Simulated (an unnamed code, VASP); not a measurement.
**Ge2H3 (H-capped Ge nanowire along [112]): VASP beside the unnamed code**

Aim: how closely do two programs agree when they are given the same cell, functional and k mesh? The cell is taken from a series of runs on this material, whose earlier steps may have relaxed, scaled, displaced or heated it; both programs get it as it stands.

Program: the unnamed code. Level of theory: plane waves, with VASP 6.6.1 beside it; PBE. Results are calculated unless marked as measured.

## (1) The structure

The cell holds 40 atoms: 16 Ge and 24 H. Its edges and angles: a = 16.499 Å, b = 19.143 Å, c = 13.859 Å, α = 90.0°, β = 90.0°, γ = 90.0°. It derives from Ge (diamond-structure). As first built, before any earlier steps moved the atoms or strained the cell (in the runner's words): diamond section of size parameter 3.53 A cut from diamond-structure Ge (a = 5.658 A) along [112], 2 periods, broken bonds capped with H Then every atom was moved at random, 0.05 A r.m.s. a Cartesian component (hydrogen 0.6 of that). Vacuum lies along a and b. The structure's axis is c.

## (2) the unnamed code: single point, PBE, pair 1

The unnamed code runs on its default PAW (the set named soft_2) files.

A single point takes one fixed geometry, so differences don't come from the geometry; what else differs is listed under the comparison.

File input.yaml:

```yaml
crystal:
  lattice:
    - [16.49888, 0.0, 0.0]
    - [0.0, 19.14331, 0.0]
    - [0.0, 0.0, 13.85921]
  atoms:
    - { symbol: Ge, position: [0.43856, 0.39162, 0.00254] }
    - { symbol: Ge, position: [0.43462, 0.43313, 0.16315] }
    - { symbol: Ge, position: [0.43623, 0.5673, 0.16952] }
    - { symbol: Ge, position: [0.43831, 0.60415, 0.33158] }
    - { symbol: Ge, position: [0.55802, 0.39021, 0.24609] }
    - { symbol: Ge, position: [0.56298, 0.4362, 0.41806] }
    - { symbol: Ge, position: [0.56098, 0.56203, 0.41328] }
    - { symbol: Ge, position: [0.5623, 0.6078, 0.08376] }
    - { symbol: Ge, position: [0.44381, 0.39484, 0.49716] }
    - { symbol: Ge, position: [0.44301, 0.43577, 0.6651] }
    - { symbol: Ge, position: [0.43859, 0.56431, 0.66595] }
    - { symbol: Ge, position: [0.43948, 0.61113, 0.82924] }
    - { symbol: Ge, position: [0.56023, 0.3929, 0.75232] }
    - { symbol: Ge, position: [0.56212, 0.43749, 0.9128] }
    - { symbol: Ge, position: [0.55901, 0.56255, 0.91444] }
    - { symbol: Ge, position: [0.56163, 0.60873, 0.58385] }
    - { symbol: H, position: [0.36082, 0.41875, 0.94927] }
    - { symbol: H, position: [0.44163, 0.31373, 0.00267] }
    - { symbol: H, position: [0.36371, 0.41033, 0.22457] }
    - { symbol: H, position: [0.36982, 0.59108, 0.11332] }
    - { symbol: H, position: [0.36274, 0.57984, 0.38374] }
    - { symbol: H, position: [0.43754, 0.68639, 0.33628] }
    - { symbol: H, position: [0.56059, 0.31353, 0.25672] }
    - { symbol: H, position: [0.63179, 0.42027, 0.19981] }
    - { symbol: H, position: [0.6348, 0.40872, 0.46589] }
    - { symbol: H, position: [0.63414, 0.58983, 0.36512] }
    - { symbol: H, position: [0.63807, 0.57964, 0.13782] }
    - { symbol: H, position: [0.56145, 0.68008, 0.08577] }
    - { symbol: H, position: [0.43957, 0.31234, 0.49751] }
    - { symbol: H, position: [0.36354, 0.42763, 0.4472] }
    - { symbol: H, position: [0.36141, 0.411, 0.7206] }
    - { symbol: H, position: [0.36462, 0.59336, 0.61657] }
    - { symbol: H, position: [0.44277, 0.68854, 0.83481] }
    - { symbol: H, position: [0.3643, 0.57984, 0.88565] }
    - { symbol: H, position: [0.63943, 0.42067, 0.70226] }
    - { symbol: H, position: [0.56186, 0.31572, 0.74972] }
    - { symbol: H, position: [0.63604, 0.41048, 0.96625] }
    - { symbol: H, position: [0.6378, 0.59306, 0.86567] }
    - { symbol: H, position: [0.56064, 0.68527, 0.57729] }
    - { symbol: H, position: [0.63697, 0.58102, 0.63777] }
kpoints:
  mp_grid: { grid: [1, 1, 1] }
hamiltonian:
  xc: pbe
scf:
  occupations: { method: fermi_dirac, width: 0.05 }
output:
  forces: true
  eigenvalues: true
  populations: true
```

Command:

```console
dft run input.yaml --threads 4 --pin off --max-ram 8192MiB --backend cpu --events-out ev --progress --plain --runs-dir out
```

Numbers of over 12 decimals in the logs are rounded to 6 here.

Log:

```text
Engine: dft, x86_64-unknown-linux-gnu
Pseudopotentials: kind: paw
Pseudopotential: Ge, paw, valence charge 14, recommended cutoff 420 eV (normal), Ge.paw
Pseudopotential: H, paw, valence charge 1, recommended cutoff 420 eV (normal), H.paw
Functional definition: PBE
  parameter kappa = 0.804
  parameter beta = 0.066725
  exchange = pbe_x(kappa = kappa, mu = beta*pi^2/3)
  correlation = pbe_c(beta = beta)
Crystal: 40 atoms, lattice volume = 4377.337 Å³
Basis set: ecut = 420 eV, 85535 PW (Γ), exchange–correlation on 240×256×192 points (8 copies of the dense FFT grid, shifted against one another)
Bands: 164, of which v1, the nominal top of the filled ones, is band 124 counted from 1 (123 counted from 0)
Symmetry: 1 space group operations
Space group: P1 (ITA 1), of the structure as read, at distance tolerance 1.6e-4 Å
k-points: 1
Non-local potential: Ge, projectors of the file, l = 0: 2, l = 1: 2, l = 2: 3, l = 3: 1
Non-local potential: H, projectors of the file, l = 0: 2, l = 1: 1
PAW form: soft (Blöchl's): semilocal exchange-correlation on the pseudo side does not see the compensation charge
PAW one-centre angular grid: Ge, 590 points (default); XC on 64 Gauss nodes
PAW one-centre angular grid: H, 110 points (default); XC on 64 Gauss nodes
Initial density: superposition of atomic densities (neutral atoms: chi_scale 0, normalization atom), corrected by the library's trained network
Initial wavefunctions: pseudopotential atomic-orbital guess
Functional: x = pbe(κ = 0.804, μ = 0.219515), c = pbe(β = 0.066725)
SCF iter   1: F=—  HF=-69094.458328 eV  |F-HF|=—  |Δ(HF+E_count)|=         —  Δρ=7.13e-4  dr2=3.36e-2  ethr=1.77e-3  ⟨swp⟩=8.0  Hψ=770  notcnv=0  defer=11
preconditioner: auto → Resta (q_TF=auto, 1.691 Å⁻¹)  ε∞=1.3  [insulator: Δε(μ)=3.763 eV  Ē_g=9.287 eV  σ=0.050 eV  W_gap=1.00  n_scr=352 (ndim 8)  ℏωp=5.3 eV  f_vac=0.822  D(μ)=0.00/eV (n_scr^D=0)  ε∞_Penn≈1.3  vacuum switching on, ρ_ref=6.3e-3 e/Å³]
SCF iter   2: F=—  HF=-69094.465737 eV  |F-HF|=—  |Δ(HF+E_count)|=   7.41e-3  Δρ=3.14e-4  dr2=6.36e-3  ethr=1.35e-5  ⟨swp⟩=2.0  Hψ=233  notcnv=0  defer=34
SCF iter   3: F=—  HF=-69094.475670 eV  |F-HF|=—  |Δ(HF+E_count)|=   9.93e-3  Δρ=1.13e-4  dr2=1.65e-3  ethr=2.57e-6  ⟨swp⟩=2.0  Hψ=235  notcnv=0  defer=34
SCF iter   4: F=—  HF=-69094.475982 eV  |F-HF|=—  |Δ(HF+E_count)|=   3.12e-4  Δρ=3.52e-5  dr2=1.17e-4  ethr=6.67e-7  ⟨swp⟩=2.0  Hψ=223  notcnv=0  defer=34
SCF iter   5: F=—  HF=-69094.476028 eV  |F-HF|=—  |Δ(HF+E_count)|=   4.63e-5  Δρ=1.25e-5  dr2=1.57e-5  ethr=4.73e-8  ⟨swp⟩=2.0  Hψ=253  notcnv=0  defer=34
SCF iter   6: F=—  HF=-69094.476021 eV  |F-HF|=—  |Δ(HF+E_count)|=   7.04e-6  Δρ=4.55e-6  dr2=1.23e-6  ethr=6.32e-9  ⟨swp⟩=3.0  Hψ=287  notcnv=0  defer=34
SCF iter   7: F=—  HF=-69094.476028 eV  |F-HF|=—  |Δ(HF+E_count)|=   6.33e-6  Δρ=1.77e-6  dr2=2.74e-7  ethr=4.98e-10  ⟨swp⟩=2.0  Hψ=254  notcnv=0  defer=34
SCF iter   8: F=-69094.476030 eV  HF=-69094.476029 eV  |F-HF|=3.75e-7  |Δ(HF+E_count)|=   1.66e-6  Δρ=6.25e-7  dr2=1.90e-8  ethr=4.03e-11  ⟨swp⟩=16.0  Hψ=1011  notcnv=0
SCF 1 converged in 8 iterations: F = -69094.476030 eV  dr2 = 1.90e-8
  greatest PAW one-centre occupation: 0.998 electrons in one spin orbital (limit 2), on the Ge atom at site 7 (counted from 0), in its partial waves of l = 2
SCF converged after 8 iterations
Free energy (F): -69094.476030 eV
Harris-Foulkes:  -69094.476029 eV  (|F-HF|=3.75e-7)
Internal energy: -69094.476030 eV  (E = F + TS)
E sigma→0 (E₀):  -69094.476030 eV
Fermi energy:    -2.695928 eV
--- Per-component energies (eV) ---
  E_band       = -5155.823373
  E_kinetic    = 2097.084915
  E_local      = -140875.055427  (includes V_loc(G=0)·N_el)
  E_nonlocal   = 6754.647983
  E_hartree    = 66611.950524
  E_xc         = -1413.601474
  E_vxc        = -1296.809884  (∫ρ·V_xc dr)
  E_paw        = -32350.759194  (= ΣΔE_a)
  E_vpaw       = -5059.579920  (= ΣTr[D̂ρ^β])
  E_aug_tail   = -0.025052  (compensation charges beyond the density's cutoff)
  E_ewald      = 30081.281694
  E_smearing   = -0.000000  (= −TS)
  E_closure    = -0.000000  (closes the sum)
  Σ components = -69094.476030   (vs F -69094.476030, Δ=0.00e0)
--- Forces (eV/Å), atoms counted from 1 ---
  atom   1  Ge     0.19068379     1.10570741    -1.03885133
  atom   2  Ge     0.94302792     1.16546821     0.64972444
  atom   3  Ge     2.65600134    -1.79379758     0.21839867
  atom   4  Ge     0.47480969     0.80704968     0.52755488
  atom   5  Ge    -1.02953644     1.36951695     0.97928835
  atom   6  Ge    -1.20485999     0.26015894    -1.77259172
  atom   7  Ge    -1.07407522     0.04322158     1.22556093
  atom   8  Ge    -0.50062296    -3.94626957    -0.03580430
  atom   9  Ge    -1.04767754    -0.10490231     0.06855581
  atom  10  Ge    -0.92977107    -0.05178635     0.29281367
  atom  11  Ge     1.00043142    -0.05925869     0.20185536
  atom  12  Ge    -0.05354344    -1.68085195     0.48306220
  atom  13  Ge     0.37925596     1.15099683    -0.51165055
  atom  14  Ge    -1.04576128    -0.31959202     0.64238269
  atom  15  Ge     0.14029986     0.98216549     0.20357449
  atom  16  Ge    -0.45846840    -1.73239202    -0.48545434
  atom  17  H      0.25364020    -0.22897218     0.06066230
  atom  18  H     -0.05982046    -0.94046398    -0.08517950
  atom  19  H     -0.56164635    -0.30593848     0.23336367
  atom  20  H     -2.10007420     0.88326867    -1.33555175
  atom  21  H     -0.38388390    -0.18885197     0.30974246
  atom  22  H      0.02317449    -0.36584765    -0.00791704
  atom  23  H      0.12219221    -1.23939057    -0.09140199
  atom  24  H      0.77598027     0.15239622    -0.51608108
[...]
atom  33  H     -0.08308964     1.01870993     0.05375840
  atom  34  H      0.32137320     0.38014243    -0.22079782
  atom  35  H     -0.31367878    -0.16221792     0.06997278
  atom  36  H      0.03364324    -1.18601527    -0.02198137
  atom  37  H      0.45002189    -0.15153219     0.27352138
  atom  38  H     -0.23853006    -0.19241110     0.05277921
  atom  39  H      0.08716802     1.40858483     0.05732507
  atom  40  H      0.02305209     0.10599579     0.00054764
  max |Σ_I F_I| component: 2.20e-5 eV/Å
--- Band table (eV) ---
  k-point 0: bands = [... 120 lower, -5.2097, -5.1649, -5.0087, -4.5693, -0.8143, -0.7261, -0.5418, -0.4855, ... 36 higher]
--- Löwdin populations: 40 sites ---
  site symbol       q [e]
     0     Ge     13.8329
     1     Ge     13.9214
     2     Ge     13.9136
     3     Ge     13.8328
     4     Ge     13.8355
     5     Ge     13.9153
     6     Ge     13.9160
     7     Ge     13.8221
     8     Ge     13.8381
     9     Ge     13.9281
    10     Ge     13.9196
    11     Ge     13.8271
    12     Ge     13.8243
    13     Ge     13.9089
    14     Ge     13.9334
    15     Ge     13.8350
    16      H      1.0364
    17      H      1.0277
    18      H      1.0265
    19      H      1.0211
    20      H      1.0327
    21      H      1.0362
    22      H      1.0274
    23      H      1.0330
[...]
32      H      1.0215
    33      H      1.0415
    34      H      1.0381
    35      H      1.0229
    36      H      1.0244
    37      H      1.0370
    38      H      1.0263
    39      H      1.0327
  spilling = 0.005153 (of n_electrons = 248.000000)
```

Run time: 11 s. Hardware: 4 threads of Intel Xeon 6975P-C (Granite Rapids), shared host; peak memory 2.9 GiB.

In the SCF lines HF is the Harris–Foulkes energy and dr2 the Hartree energy of the density residual, in eV; the loop may stop once dr2 is under the threshold and the program's other checks hold. Hψ counts applications of the Hamiltonian.

## (3) VASP: single point, PBE, pair 1

The same cell, functional, mesh and smearing now go to VASP, with its own data sets.

Lines of VASP's logs that name or quote its potential files are left out.

File INCAR:

```
SYSTEM = Ge2H3
PREC = Accurate
ENCUT = 410
EDIFF = 1E-06
NELM = 120
ISMEAR = -1
SIGMA = 0.05
LREAL = Auto
ALGO = Normal
GGA = PE
NBANDS = 152
LORBIT = 11
LWAVE = .FALSE.
LCHARG = .FALSE.
ISIF = 2
LASPH = .TRUE.
GGA_COMPAT = .FALSE.
EFERMI = MIDGAP
```

File POSCAR:

```
Ge2H3
1.0
   16.4988800000      0.0000000000      0.0000000000
    0.0000000000     19.1433100000      0.0000000000
    0.0000000000      0.0000000000     13.8592100000
Ge H
16 24
Direct
    0.4385600000      0.3916200000      0.0025400000
    0.4346200000      0.4331300000      0.1631500000
    0.4362300000      0.5673000000      0.1695200000
    0.4383100000      0.6041500000      0.3315800000
    0.5580200000      0.3902100000      0.2460900000
    0.5629800000      0.4362000000      0.4180600000
    0.5609800000      0.5620300000      0.4132800000
    0.5623000000      0.6078000000      0.0837600000
    0.4438100000      0.3948400000      0.4971600000
    0.4430100000      0.4357700000      0.6651000000
    0.4385900000      0.5643100000      0.6659500000
    0.4394800000      0.6111300000      0.8292400000
    0.5602300000      0.3929000000      0.7523200000
    0.5621200000      0.4374900000      0.9128000000
    0.5590100000      0.5625500000      0.9144400000
    0.5616300000      0.6087300000      0.5838500000
    0.3608200000      0.4187500000      0.9492700000
    0.4416300000      0.3137300000      0.0026700000
    0.3637100000      0.4103300000      0.2245700000
    0.3698200000      0.5910800000      0.1133200000
    0.3627400000      0.5798400000      0.3837400000
    0.4375400000      0.6863900000      0.3362800000
    0.5605900000      0.3135300000      0.2567200000
    0.6317900000      0.4202700000      0.1998100000
    0.6348000000      0.4087200000      0.4658900000
    0.6341400000      0.5898300000      0.3651200000
    0.6380700000      0.5796400000      0.1378200000
    0.5614500000      0.6800800000      0.0857700000
    0.4395700000      0.3123400000      0.4975100000
    0.3635400000      0.4276300000      0.4472000000
    0.3614100000      0.4110000000      0.7206000000
    0.3646200000      0.5933600000      0.6165700000
    0.4427700000      0.6885400000      0.8348100000
    0.3643000000      0.5798400000      0.8856500000
    0.6394300000      0.4206700000      0.7022600000
    0.5618600000      0.3157200000      0.7497200000
    0.6360400000      0.4104800000      0.9662500000
    0.6378000000      0.5930600000      0.8656700000
    0.5606400000      0.6852700000      0.5772900000
    0.6369700000      0.5810200000      0.6377700000
```

File KPOINTS:

```
Automatic mesh
0
Gamma
1 1 1
0 0 0
```

Potentials, in the order of the species: Ge_d and H (PBE family, release 64).

Command:

```console
mpirun -np 4 vasp_gam
```

Log:

```text
[banner, memory and clock lines left out]
running    4 mpi-ranks, on    1 nodes
[...]
LDA part: xc-table for (Slater+PW92), standard interpolation
 POSCAR, INCAR and KPOINTS ok, starting setup
[...]
entering main loop
       N       E                     dE             d eps       ncg     rms          rms(c)
DAV:   2     0.925945339195E+02   -0.16974E+04   -0.16724E+04   432   0.299E+02
DAV:   3    -0.142599121216E+03   -0.23519E+03   -0.23473E+03   432   0.147E+02
DAV:   4    -0.154381672759E+03   -0.11783E+02   -0.11753E+02   360   0.425E+01
DAV:   5    -0.154736821537E+03   -0.35515E+00   -0.35489E+00   448   0.653E+00    0.176E+01
[...]
DAV:  26    -0.147404224303E+03   -0.74183E-05   -0.29539E-07   216   0.725E-03    0.203E-04
DAV:  27    -0.147404227244E+03   -0.29406E-05   -0.23695E-07   224   0.276E-03    0.207E-04
DAV:  28    -0.147404227854E+03   -0.61071E-06   -0.58151E-08   240   0.260E-03
   1 F= -.14740423E+03 E0= -.14740423E+03  d E =-.210159E-15
```

OUTCAR, selected parts (step 3):

```text
  Total       -0.6700145      9.0921609      2.1698526     -0.8986031      0.2665186      1.8175855
  in kB       -0.2452363      3.3278805      0.7942018     -0.3289035      0.0975502      0.6652662
  external PRESSURE =       1.2922820 kB  Pullay stress =       0.0000000 kB

 POSITION                                       TOTAL-FORCE (eV/Angst)
 -----------------------------------------------------------------------------------
      7.23575      7.49690      0.03520         0.174493      1.082676     -1.042527
      7.17074      8.29154      2.26113         0.923870      1.153005      0.664801
      7.19731     10.86000      2.34941         2.606783     -1.770926      0.186969
      7.23162     11.56543      4.59544         0.452788      0.814755      0.533904
      9.20671      7.46991      3.41061        -1.002237      1.346977      0.970520
      9.28854      8.35031      5.79398        -1.174008      0.246777     -1.749339
      9.25554     10.75911      5.72773        -1.044399      0.054665      1.211337
      9.27732     11.63530      1.16085        -0.484852     -3.859853     -0.023331
      7.32237      7.55854      6.89024        -1.056870     -0.114198      0.063494
      7.30917      8.34208      9.21776        -0.938526     -0.054949      0.295672
      7.23624     10.80276      9.22954         0.977506     -0.048094      0.188339
      7.25093     11.69905     11.49261        -0.065378     -1.654480      0.496353
      9.24317      7.52141     10.42656         0.393879      1.123611     -0.516933
      9.27435      8.37501     12.65069        -1.024683     -0.326181      0.652932
[...]
-----------------------------------------------------------------------------------
    total drift:                                0.000373      0.007894      0.009811

  FREE ENERGIE OF THE ION-ELECTRON SYSTEM (eV)
  ---------------------------------------------------
  free  energy   TOTEN  =      -147.4042278543 eV

  energy  without entropy=     -147.4042278543  energy(sigma->0) =     -147.40422785

[... 3 further parts left out ...]
[key lines of the parts left out:]
E-fermi :  -2.9983
```

## (4) Side by side

Known differences besides the potentials themselves: the cutoff is 420 eV in the unnamed code and 410 eV in VASP (PREC = Accurate, projectors in real space). Total energies have different zeros and are not compared.

The two programs side by side:

```csv
quantity,unnamed code,VASP,difference
gap on the k mesh (eV),3.755,3.759,-0.004
```

Forces on 7 of the 40 atoms, those with the largest forces and the largest differences (eV/Å; atoms numbered as in POSCAR):

```csv
atom,"unnamed code x, y, z","VASP x, y, z"
Ge3,"2.656, -1.794, 0.218","2.607, -1.771, 0.187"
Ge5,"-1.030, 1.370, 0.979","-1.002, 1.347, 0.971"
Ge6,"-1.205, 0.260, -1.773","-1.174, 0.247, -1.749"
Ge8,"-0.501, -3.946, -0.036","-0.485, -3.860, -0.023"
Ge16,"-0.458, -1.732, -0.485","-0.440, -1.702, -0.476"
H20,"-2.100, 0.883, -1.336","-2.051, 0.863, -1.300"
H28,"0.084, 3.589, 0.016","0.085, 3.494, 0.013"
```

The forces differ by 21 meV/Å r.m.s., which is 2.5 % of the r.m.s. force of 0.869 eV/Å (both taken over all components). A gap on the mesh is an upper bound, since the band edges may lie between its points. Where the cell holds vacuum, a pressure given here is an average over it and none of the material.

(Part 1 of 2 ends here.)

[Lines on the potential files, build, host, timing and source positions are cut from VASP's logs without a mark.]

[Logs are printed without paths, hosts, clocks, repeated set-up lines and the standing remarks that a program may print on its own settings, such as how far it seeks lower states.]

[Hosts, paths, dates, database ids (printed as entryN), source tags and the programs' standing remarks are cut or masked in the printed files.]

[VASP runs that did not converge can be left out without a line of their own.]
